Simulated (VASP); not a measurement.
SiC (zinc blende): the PBEsol highest Γ mode (no LO-TO splitting) against the volume, with the cell scaled uniformly; PBEsol's own equilibrium is close to 10.36 Å³/atom. VASP (PAW), 520 eV cut-off, 12×12×12 Γ-centred mesh, Gaussian smearing of 0.010 eV, potentials Si C. The three smallest volumes use a 17×17×17 mesh instead. Fit ln ω as a straight line in ln V.

| V (Å³/atom) | ln(ω/cm⁻¹) |
|---|---|
| 9.117 | 6.8104 |
| 9.428 | 6.7729 |
| 9.739 | 6.7365 |
| 10.049 | 6.7012 |
| 10.36 | 6.6669 |
| 10.671 | 6.6336 |

### Question
Fit the rows as the text says and predict the value at 10.982.

### Answer
The slope is -1.12, a mode Grüneisen parameter of 1.12. The line misses the rows by up to 0.0001 and gives 6.6014 at 10.982. The run gave 6.6011, -0.0003 from the line.

Left out are failed runs and those whose mesh is unfit for this quantity.

The compound is SiC in the zinc blende structure. The cell was not relaxed at this level.
